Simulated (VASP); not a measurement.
Method: PBE GGA, VASP's PBE PAW potentials (set 64) (plane waves; VASP 6.6.1).

The input files of a VASP run:

POSCAR:
```
Cr
1.0
  2.9376000000   0.0000000000   0.0000000000
  0.0000000000   2.9376000000   0.0000000000
  0.0000000000   0.0000000000   2.9376000000
Cr
2
Cartesian
  0.0000000000   0.0000000000   0.0000000000
  1.4688000000   1.4688000000   1.4688000000
```

**INCAR**
```
SYSTEM = Cr
PREC = Accurate
ENCUT = 400
EDIFF = 1E-6
NELM = 100
ALGO = Normal
LREAL = .FALSE.
LASPH = .TRUE.
ISMEAR = 1
SIGMA = 0.1
GGA = PE
LMAXMIX = 4
ISPIN = 2
MAGMOM = 1.5 1.5
LORBIT = 10
LWAVE = .FALSE.
LCHARG = .FALSE.
ISIF = 2
```

### KPOINTS
```
Automatic mesh
0
Gamma
11 11 11
0 0 0
```

POTCAR, in this order: Cr_pv (PBE.64 set). Program: vasp_std.

Output

**OSZICAR**
```
       N       E                     dE             d eps       ncg     rms          rms(c)
DAV:   1     0.208065120155E+03    0.20807E+03   -0.12063E+04  4072   0.131E+03
DAV:   2    -0.139925212358E+02   -0.22206E+03   -0.21826E+03  4120   0.413E+02
DAV:   3    -0.215641605943E+02   -0.75716E+01   -0.73585E+01  4290   0.887E+01
DAV:   4    -0.217202954465E+02   -0.15613E+00   -0.15574E+00  4974   0.113E+01
DAV:   5    -0.217250991603E+02   -0.48037E-02   -0.48018E-02  4932   0.164E+00    0.195E+01
DAV:   6    -0.188926119306E+02    0.28325E+01   -0.19030E+01  4062   0.493E+01    0.423E+00
DAV:   7    -0.188838727814E+02    0.87391E-02   -0.31508E-01  4072   0.624E+00    0.218E+00
DAV:   8    -0.188770670032E+02    0.68058E-02   -0.85654E-03  6226   0.938E-01    0.124E+00
DAV:   9    -0.188734930497E+02    0.35740E-02   -0.47831E-03  4238   0.848E-01    0.129E-01
DAV:  10    -0.188735980565E+02   -0.10501E-03   -0.51616E-04  4424   0.239E-01    0.672E-02
DAV:  11    -0.188736026085E+02   -0.45520E-05   -0.49399E-05  5966   0.667E-02    0.456E-02
DAV:  12    -0.188735936181E+02    0.89904E-05   -0.42732E-06  3978   0.190E-02    0.154E-02
DAV:  13    -0.188735964625E+02   -0.28445E-05   -0.12208E-06  2562   0.127E-02    0.236E-03
DAV:  14    -0.188735980351E+02   -0.15725E-05   -0.10655E-07  2220   0.308E-03    0.197E-03
DAV:  15    -0.188735981503E+02   -0.11522E-06   -0.24463E-08  2202   0.134E-03
   1 F= -.18873598E+02 E0= -.18873189E+02  d E =-.122668E-02  mag=     0.0000
```

### OUTCAR
```
------------------------ aborting loop because EDIFF is reached ----------------------------------------
  FORCE on cell =-STRESS in cart. coord.  units (eV):
  Direction    XX          YY          ZZ          XY          YZ          ZX
  --------------------------------------------------------------------------------------
  Total       -3.4009774     -3.4009774     -3.4009774      0.0000000      0.0000000     -0.0000000
  in kB     -214.9494576   -214.9494576   -214.9494576      0.0000000      0.0000000     -0.0000000
  external PRESSURE =    -214.9494576 kB  Pullay stress =       0.0000000 kB
  volume of cell :       25.35
      direct lattice vectors                 reciprocal lattice vectors
     2.937600000  0.000000000  0.000000000     0.340413943  0.000000000  0.000000000
     0.000000000  2.937600000  0.000000000     0.000000000  0.340413943  0.000000000
     0.000000000  0.000000000  2.937600000     0.000000000  0.000000000  0.340413943
 POSITION                                       TOTAL-FORCE (eV/Angst)
 -----------------------------------------------------------------------------------
      0.00000      0.00000      0.00000        -0.000000     -0.000000     -0.000000
      1.46880      1.46880      1.46880         0.000000      0.000000      0.000000
 -----------------------------------------------------------------------------------
    total drift:                               -0.000000      0.000000      0.000000
  FREE ENERGIE OF THE ION-ELECTRON SYSTEM (eV)
  ---------------------------------------------------
  free  energy   TOTEN  =       -18.8735981503 eV

  energy  without entropy=      -18.8723714674  energy(sigma->0) =      -18.87318926

 total charge

# of ion       s       p       d       tot
------------------------------------------
    1        0.407   6.348   4.116  10.871
    2        0.407   6.348   4.116  10.871
--------------------------------------------------
tot          0.814  12.696   8.233  21.742

 magnetization (x)

# of ion       s       p       d       tot
------------------------------------------
    1       -0.000   0.000   0.000   0.000
    2       -0.000   0.000   0.000   0.000
--------------------------------------------------
tot         -0.000   0.000   0.000   0.000
```
(Selected blocks of OUTCAR.)

The moments were started parallel and fell to zero, so the energy and pressure are those of non-magnetic Cr, not of the antiferromagnetic state. Other spin orders were not tried in this run.

The crystal is bcc Cr in its two-atom cubic cell. The cell was not relaxed at this level, and the large negative pressure shows that it is stretched. The run is one of a series of settings (MAGMOM = 1.5 1.5 against the base run), some of them coarse on purpose.
